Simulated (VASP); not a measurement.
# LaGe2 (I4_1/amd) in VASP: single point with r2SCAN

Aim: the single point of LaGe2 with r2SCAN.

All numbers are computed with VASP 6.6.1; they aren't measurements. Logs are shortened: lines on timing, memory, paths and dates and some standing lists are left out, and cuts for length are marked.

## (1) The cell of the first run

Symmetry: I4_1/amd, No. 141, tetragonal system. Conventional cell: a = 4.225 Å, b = 4.225 Å, c = 13.937 Å, α = 90.00°, β = 90.00°, γ = 90.00°. Within 3.1 Å of Ge (site symmetry 2mm) lie 3 Ge at 2.34 to 2.40 Å. Within 4.1 Å of La (site symmetry -4m2) lie 12 Ge at 3.13 to 3.21 Å and 4 La at 4.07 Å.

## (2) Single point, r2SCAN

File POSCAR:

```
LaGe2
1.0
    0.0000000000      4.2253510000      0.0000000000
    4.2253510000      0.0000000000      0.0000000000
    2.1126760000      2.1126760000     -6.9685920000
Ge La
4 2
Direct
    0.4160000000      0.4160000000      0.1680000000
    0.1660000000      0.6660000000      0.6680000000
    0.3340000000      0.8340000000      0.3320000000
    0.5840000000      0.5840000000      0.8320000000
    0.0000000000      0.0000000000      0.0000000000
    0.7500000000      0.2500000000      0.5000000000
```

File INCAR.step1:

```
PREC = Accurate
ENCUT = 520
ISMEAR = 0
SIGMA = 0.0102
LREAL = False
LASPH = True
NELM = 60
NBANDS = 48
GGA = PE
ALGO = Normal
EDIFF = 1E-4
LWAVE = True
LCHARG = False
```

File INCAR.step2:

```
PREC = Accurate
ENCUT = 520
EDIFF = 1E-6
ISMEAR = 0
SIGMA = 0.0102
LREAL = False
LASPH = True
NELM = 60
ALGO = Normal
ISIF = 2
LWAVE = False
LCHARG = False
METAGGA = R2SCAN
LMIXTAU = True
NBANDS = 48
ISTART = 1
```

File KPOINTS:

```
Automatic mesh
0
Gamma
  6 6 6
```

Potentials or basis: VASP PAW PBE potentials, release 64 (Ge_d, La).

Started as:

```console
$ cat potpaw_PBE.64/Ge_d/POTCAR potpaw_PBE.64/La/POTCAR > POTCAR
$ cp INCAR.step1 INCAR
$ mpirun -np 1 vasp_std > vasp.out
$ cp INCAR.step2 INCAR
$ mpirun -np 1 vasp_std > vasp.out
```

OUTCAR:

```text
PREC = Accurate
   ENCUT = 520
   EDIFF = 1E-6
   ISMEAR = 0
   LREAL = False
   LASPH = True
   NELM = 60
   ISIF = 2
   METAGGA = R2SCAN
   ISTART = 1

 ion  position               nearest neighbor table
   1  0.416  0.416  0.168-   4 2.34   3 2.40   3 2.40   6 3.13   6 3.13   5 3.21   5 3.21   5 3.21
                             5 3.21
   2  0.166  0.666  0.668-   3 2.34   4 2.40   4 2.40   5 3.13   5 3.13   6 3.21   6 3.21   6 3.21
                             6 3.21
   3  0.334  0.834  0.332-   2 2.34   1 2.40   1 2.40   5 3.13   5 3.13   6 3.21   6 3.21   6 3.21
                             6 3.21
   4  0.584  0.584  0.832-   1 2.34   2 2.40   2 2.40   6 3.13   6 3.13   5 3.21   5 3.21   5 3.21
                             5 3.21
   5  0.000  0.000  0.000-   2 3.13   3 3.13   3 3.13   2 3.13   4 3.21   1 3.21   1 3.21   1 3.21
                             4 3.21   4 3.21   1 3.21   4 3.21
   6  0.750  0.250  0.500-   1 3.13   4 3.13   4 3.13   1 3.13   3 3.21   2 3.21   2 3.21   3 3.21
                             2 3.21   3 3.21   3 3.21   2 3.21

  LATTYP: Found a body centered tetragonal cell.
 ALAT       =     4.2253510000
 C/A-ratio  =     3.2984677486

  Lattice vectors:

 A1 = (  -2.1126760000,   2.1126750000,   6.9685920000)
 A2 = (   2.1126750000,  -2.1126760000,   6.9685920000)
 A3 = (   2.1126760000,   2.1126760000,  -6.9685920000)

Analysis of symmetry for initial positions (statically):
=====================================================================
 Subroutine PRICEL returns:
 Original cell was already a primitive cell.

 Routine SETGRP: Setting up the symmetry group for a
 body centered tetragonal supercell.

 Subroutine GETGRP returns: Found 16 space group operations
 (whereof  8 operations were pure point group operations)
 out of a pool of 16 trial point group operations.

The static configuration has the point symmetry D_2d.
 The point group associated with its full space group is D_4h.

Analysis of symmetry for dynamics (positions and initial velocities):
=====================================================================
 Subroutine PRICEL returns:
 Original cell was already a primitive cell.

 Routine SETGRP: Setting up the symmetry group for a
 body centered tetragonal supercell.

 Subroutine GETGRP returns: Found 16 space group operations
 (whereof  8 operations were pure point group operations)
 out of a pool of 16 trial point group operations.

The dynamic configuration has the point symmetry D_2d.
 The point group associated with its full space group is D_4h.

 Subroutine INISYM returns: Found 16 space group operations
 (whereof  8 operations are pure point group operations),
 and found     1 'primitive' translations

[... 102 lines left out ...]
   EDIFF  = 0.1E-05   stopping-criterion for ELM
   LREAL  =      F    real-space projection
   EDIFFG = 0.1E-04   stopping-criterion for IOM
   NSW    =      0    number of steps for IOM
   IBRION =     -1    ionic relax: 0-MD 1-quasi-New 2-CG
   NFREE  =      0    steps in history (QN), initial steepest desc. (CG)
   ISIF   =      2    stress and relaxation
   ISYM   =      2    0-nonsym 1-usesym 2-fastsym
   POTIM  = 0.5000    time-step for ionic-motion
   TEBEG  =    0.0;   TEEND  =   0.0 temperature during run
   PSTRESS=    0.0 pullay stress
   NELECT =      78.0000    total number of electrons
   NUPDOWN=      -1.0000    fix difference up-down
   EMIN   =  10.00;   EMAX   =-10.00  energy-range for DOS
   EFERMI =   0.00;   METHOD = LEGACY
   ISMEAR =     0;   SIGMA  =   0.01  broadening in eV -4-tet -1-fermi 0-gaus
   EFERMI_NEDOS =   21; number of points for ismear=-14 and -15
   IALGO  =     38    algorithm
   IMIX   =      4    mixing-type and parameters
     AMIX     =   0.40;   BMIX     =  1.00
     AMIX_MAG =   1.60;   BMIX_MAG =  1.00
  volume/ion in A,a.u.               =      20.74       139.93
  Fermi-wavevector in a.u.,A,eV,Ry     =   1.401144  2.647779 26.711026  1.963205
  Thomas-Fermi vector in A             =   2.524035
   LORBIT       =      0    0 simple, 1 ext, 2 COOP (PROOUT), +10 PAW based schemes
   METAGGA = R2SCAN    functional components
   LHFCALC =     F    Hartree Fock is set to
   AEXX    =    0.0000 exact exchange contribution
   IVDW    =     0    specifies the selected vdW correction
   LEPSILON=     F    determine dielectric tensor
   LRPA    =     F    only Hartree local field effects (RPA)
 non-spin polarized calculation
 Gauss-broadening in eV      SIGMA  =   0.01
  energy-cutoff  :      520.00
  volume of cell :      124.41
 maximum number of plane-waves:      3367
   NGX = 15   NGY = 15   NGZ = 29

 number of electron      78.0000061 magnetization

 Free energy of the ion-electron system (eV)
  ---------------------------------------------------
  ext. energy  EPLUGINS =         0.00000000
  ---------------------------------------------------
  free energy    TOTEN  =      -118.62560193 eV

  energy without entropy =     -118.62517127  energy(sigma->0) =     -118.62538660

 E-fermi :   9.5222     XC(G=0): -12.1215

 val. band max:        9.5096269016   @ k =   0.5000   0.3333   0.1667
 cond. band min:       9.5266577956   @ k =   0.5000   0.3333   0.0000
 fundamental gap:      0.0170308940
 Fermi energy:         9.5222458542

 k-point     1 :       0.0000    0.0000    0.0000
  band No.  band energies     occupation
      1     -24.3921      2.00000
      2     -24.3296      2.00000
      3     -16.3290      2.00000
      4     -16.2622      2.00000
      5     -16.2622      2.00000
      6     -16.2483      2.00000
[... 1213 lines left out ...]
     47      11.9471      0.00000
     48      12.0393      0.00000

 [... further k-points ...]
[... 5 lines left out ...]
  --------------------------------------------------------------------------------------
  -------------------------------------------------------------------------------------
  Total       10.4934134     10.4934134     12.6861054      0.0000000     -0.0000009     -0.0000009
  in kB      135.1315461    135.1315461    163.3684836      0.0000000     -0.0000117     -0.0000117
  external PRESSURE =     144.5438586 kB  Pullay stress =       0.0000000 kB

 VOLUME and BASIS-vectors are now :
 -----------------------------------------------------------------------------
  energy-cutoff  :      520.00
  volume of cell :      124.41
      direct lattice vectors                 reciprocal lattice vectors
     0.000000000  4.225351000  0.000000000     0.000000000  0.236666729  0.071750523
     4.225351000  0.000000000  0.000000000     0.236666729  0.000000000  0.071750523
     2.112676000  2.112676000 -6.968592000     0.000000000  0.000000000 -0.143501011

 POSITION                                       TOTAL-FORCE (eV/Angst)
 -----------------------------------------------------------------------------------
      2.11268      2.11268     -1.17072         0.000000      0.000000     -0.049226
      4.22535      2.11268     -4.65502         0.000000      0.000000     -0.049226
      4.22535      2.11268     -2.31357        -0.000000     -0.000000      0.049226
      4.22535      4.22535     -5.79787        -0.000000     -0.000000      0.049226
      0.00000      0.00000      0.00000         0.000000      0.000000      0.000000
      2.11268      4.22535     -3.48430        -0.000000     -0.000000      0.000000
 -----------------------------------------------------------------------------------
    total drift:                                0.000000      0.000000     -0.000000

  FREE ENERGIE OF THE ION-ELECTRON SYSTEM (eV)
  ---------------------------------------------------
  free  energy   TOTEN  =      -118.6256019331 eV

  energy  without entropy=     -118.6251712676  energy(sigma->0) =     -118.62538660
```

OSZICAR.step1:

```text
N       E                     dE             d eps       ncg     rms          rms(c)
DAV:   1     0.890644991266E+03    0.89064E+03   -0.32178E+04  3040   0.387E+03
DAV:   2     0.221921291334E+03   -0.66872E+03   -0.59360E+03  3200   0.831E+02
DAV:   3    -0.625595712122E+01   -0.22818E+03   -0.22253E+03  4112   0.300E+02
DAV:   4    -0.294153734735E+02   -0.23159E+02   -0.22286E+02  4536   0.101E+02
DAV:   5    -0.309827795601E+02   -0.15674E+01   -0.15503E+01  5472   0.282E+01    0.669E+00
DAV:   6    -0.310001192675E+02   -0.17340E-01   -0.14605E+00  5176   0.774E+00    0.379E+00
DAV:   7    -0.309595156183E+02    0.40604E-01   -0.32214E-01  5160   0.433E+00    0.414E-01
DAV:   8    -0.309616784620E+02   -0.21628E-02   -0.36755E-02  5024   0.158E+00    0.213E-01
DAV:   9    -0.309620221929E+02   -0.34373E-03   -0.65545E-03  5408   0.580E-01    0.906E-02
DAV:  10    -0.309621239543E+02   -0.10176E-03   -0.92369E-04  4360   0.275E-01    0.245E-02
DAV:  11    -0.309621188309E+02    0.51235E-05   -0.14089E-04  2520   0.144E-01
   1 F= -.30962119E+02 E0= -.30961915E+02  d E =-.408627E-03
```

It took 11 min on 1 thread of Intel Xeon 6975P-C, shared host; peak memory 0.35 GiB.

What came out:

| Item | Value |
| --- | --- |
| Free energy | -118.6256 eV |
| Pressure | 14.5 GPa |
| Largest force | 0.049 eV/Å |
| Band gap on the k mesh | zero (band 39 reaches 10.21 eV, above the bottom of band 40 at 8.55 eV) |

Forces on the atoms (eV/Å):
```
Ge   0.000  0.000 -0.049
Ge   0.000  0.000 -0.049
Ge   0.000  0.000  0.049
Ge   0.000  0.000  0.049
La   0.000  0.000  0.000
La   0.000  0.000  0.000
```

Stress tensor (GPa, compression positive):
```
13.51  0.00  0.00
 0.00 13.51  0.00
 0.00  0.00 16.34
```

Caveat: the PAW data sets were made with another functional, which shifts forces and pressure a little; spin-orbit coupling is left out, which moves the levels of the heavy elements.
